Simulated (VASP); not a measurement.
Calculation: PBEsol GGA, VASP's PBE PAW potentials (set 64) (plane waves; VASP 6.6.1).

VASP ran on this input.

**KPOINTS**
```
K-points
0
gamma
 8 8 8
0 0 0
```

File POSCAR:
```
InP
1.0
  0.0000000000   2.9382398045   2.9382398045
  2.9382398045   0.0000000000   2.9382398045
  2.9382398045   2.9382398045   0.0000000000
In P
1 1
Cartesian
  0.0000000000   0.0000000000   0.0000000000
  1.4691199023   1.4691199023   1.4691199023
```

**INCAR**
```
ALGO = Normal   # blocked Davidson
EDIFF = 1E-6   # SCF stop (eV)
NSW = 40   # most ionic steps
ENCUT = 500
SIGMA = 0.05
LCHARG = F
LMAXMIX = 4   # l cut-off of mixed one-centre charges
LASPH = T
LREAL = F
SYSTEM = InP
PREC = Accurate
IBRION = 2
EDIFFG = -0.02
GGA = PS
ISIF = 3   # ions, shape and volume
ISMEAR = 0   # Gaussian
LWAVE = F
NELM = 100   # most electronic steps
```

POTCAR, in this order: In_d P (PBE.64 set). Program: vasp_std.

Output

### OUTCAR
```
 ion  position               nearest neighbor table
   1  0.000  0.000  0.000-   2 2.54   2 2.54   2 2.54   2 2.54
   2  0.250  0.250  0.250-   1 2.54   1 2.54   1 2.54   1 2.54
  LATTYP: Found a face centered cubic cell.
 ALAT       =     5.8764796090
 Subroutine PRICEL returns:
 Original cell was already a primitive cell.
 Subroutine GETGRP returns: Found 24 space group operations
The static configuration has the point symmetry T_d .
The dynamic configuration has the point symmetry T_d .
 Subroutine INISYM returns: Found 24 space group operations
 Subroutine IBZKPT returns following result:
 Found     29 irreducible k-points:

 Following reciprocal coordinates:
            Coordinates               Weight
  0.000000  0.000000  0.000000      1.000000
  0.125000  0.000000  0.000000      8.000000
  0.250000  0.000000  0.000000      8.000000
  0.375000  0.000000  0.000000      8.000000
  0.500000  0.000000  0.000000      4.000000
  0.125000  0.125000  0.000000      6.000000
  0.250000  0.125000  0.000000     24.000000
  0.375000  0.125000  0.000000     24.000000
  0.500000  0.125000  0.000000     24.000000
 -0.375000  0.125000  0.000000     24.000000
 -0.250000  0.125000  0.000000     24.000000
 -0.125000  0.125000  0.000000     12.000000
  0.250000  0.250000  0.000000      6.000000
  0.375000  0.250000  0.000000     24.000000
  0.500000  0.250000  0.000000     24.000000
 -0.375000  0.250000  0.000000     24.000000
 -0.250000  0.250000  0.000000     12.000000
  0.375000  0.375000  0.000000      6.000000
  0.500000  0.375000  0.000000     24.000000
 -0.375000  0.375000  0.000000     12.000000
  0.500000  0.500000  0.000000      3.000000
  0.375000  0.250000  0.125000     24.000000
  0.500000  0.250000  0.125000     48.000000
 -0.375000  0.250000  0.125000     24.000000
  0.500000  0.375000  0.125000     24.000000
 -0.375000  0.375000  0.125000     48.000000
 -0.250000  0.375000  0.125000     24.000000
 -0.375000  0.500000  0.125000     12.000000
 -0.250000  0.500000  0.250000      6.000000
   k-points           NKPTS =     29   k-points in BZ     NKDIM =     29   number of bands    NBANDS=     13
   number of dos      NEDOS =    301   number of ions     NIONS =      2
   total plane-waves  NPLWV =  27000
   dimension x,y,z NGX =    30 NGY =   30 NGZ =   30
   dimension x,y,z NGXF=    60 NGYF=   60 NGZF=   60
   ions per type =               1   1
   PREC   = accura    normal or accurate (medium, high low for compatibility)
   ISTART =      0    job   : 0-new  1-cont  2-samecut
   ICHARG =      2    charge: 1-file 2-atom 10-const
   ISPIN  =      1    spin polarized calculation?
   LNONCOLLINEAR =      F non collinear calculations
   LSORBIT =      F    spin-orbit coupling
   INIWAV =      1    electr: 0-lowe 1-rand  2-diag
   ENCUT  =  500.0 eV  36.75 Ry    6.06 a.u.   7.58  7.58  7.58*2*pi/ulx,y,z
   NELM   =    100;   NELMIN=  2; NELMDL= -5     # of ELM steps
   EDIFF  = 0.1E-05   stopping-criterion for ELM
   LREAL  =      F    real-space projection
   NLSPLINE    = F    spline interpolate recip. space projectors
   LMAXMIX     =    4 max onsite mixed and CHGCAR
   VOSKOWN=      0    Vosko Wilk Nusair interpolation
   EDIFFG = -.2E-01   stopping-criterion for IOM
   NSW    =     40    number of steps for IOM
   NBLOCK =      1;   KBLOCK =     40    inner block; outer block
   IBRION =      2    ionic relax: 0-MD 1-quasi-New 2-CG
   NFREE  =      1    steps in history (QN), initial steepest desc. (CG)
   ISIF   =      3    stress and relaxation
   ISYM   =      2    0-nonsym 1-usesym 2-fastsym
   TEIN   =    0.0    initial temperature
   TEBEG  =    0.0;   TEEND  =   0.0 temperature during run
   SMASS  =  -3.00    Nose mass-parameter (am)
...
```

### OSZICAR
```
       N       E                     dE             d eps       ncg     rms          rms(c)
DAV:   1     0.112961522614E+03    0.11296E+03   -0.84214E+03   759   0.148E+03
DAV:   2    -0.110479082957E+01   -0.11407E+03   -0.11022E+03   789   0.328E+02
DAV:   3    -0.932457332025E+01   -0.82198E+01   -0.80742E+01  1020   0.921E+01
DAV:   4    -0.954622771355E+01   -0.22165E+00   -0.22151E+00   856   0.165E+01
DAV:   5    -0.955733170825E+01   -0.11104E-01   -0.11104E-01  1170   0.330E+00    0.542E+00
DAV:   6    -0.919028646530E+01    0.36705E+00   -0.69751E-01  1103   0.164E+01    0.323E+00
DAV:   7    -0.915730301388E+01    0.32983E-01   -0.17325E-01  1072   0.409E+00    0.111E+00
DAV:   8    -0.915449604819E+01    0.28070E-02   -0.15626E-02  1018   0.180E+00    0.366E-01
DAV:   9    -0.915467878810E+01   -0.18274E-03   -0.18148E-03   962   0.676E-01    0.178E-01
DAV:  10    -0.915469133819E+01   -0.12550E-04   -0.17258E-04   955   0.109E-01    0.120E-01
DAV:  11    -0.915471343921E+01   -0.22101E-04   -0.27797E-05   885   0.531E-02    0.187E-02
DAV:  12    -0.915471433851E+01   -0.89930E-06   -0.14335E-05   989   0.803E-02    0.176E-02
DAV:  13    -0.915471432611E+01    0.12395E-07   -0.81441E-07   512   0.974E-03
   1 F= -.91547143E+01 E0= -.91547143E+01  d E =-.915471E+01
```

File OUTCAR:
```
------------------------ aborting loop because EDIFF is reached ----------------------------------------
  FORCE on cell =-STRESS in cart. coord.  units (eV):
  Direction    XX          YY          ZZ          XY          YZ          ZX
  --------------------------------------------------------------------------------------
  Total        0.0128052      0.0128052      0.0128052      0.0000000      0.0000000     -0.0000000
  in kB        0.4043942      0.4043942      0.4043942      0.0000000      0.0000000     -0.0000000
  external PRESSURE =       0.4043942 kB  Pullay stress =       0.0000000 kB
  volume of cell :       50.73
      direct lattice vectors                 reciprocal lattice vectors
     0.000000000  2.938239805  2.938239805    -0.170169909  0.170169909  0.170169909
     2.938239805  0.000000000  2.938239805     0.170169909 -0.170169909  0.170169909
     2.938239805  2.938239805  0.000000000     0.170169909  0.170169909 -0.170169909
  FREE ENERGIE OF THE ION-ELECTRON SYSTEM (eV)
  ---------------------------------------------------
  free  energy   TOTEN  =        -9.1547143261 eV

  energy  without entropy=       -9.1547143261  energy(sigma->0) =       -9.15471433

 reached required accuracy - stopping structural energy minimisation
```
(Selected blocks of OUTCAR.)

The structure was generated: InP was put into the zinc blende type (F-43m), which need not be its known phase. It was relaxed first, which changed the volume by +7 %.
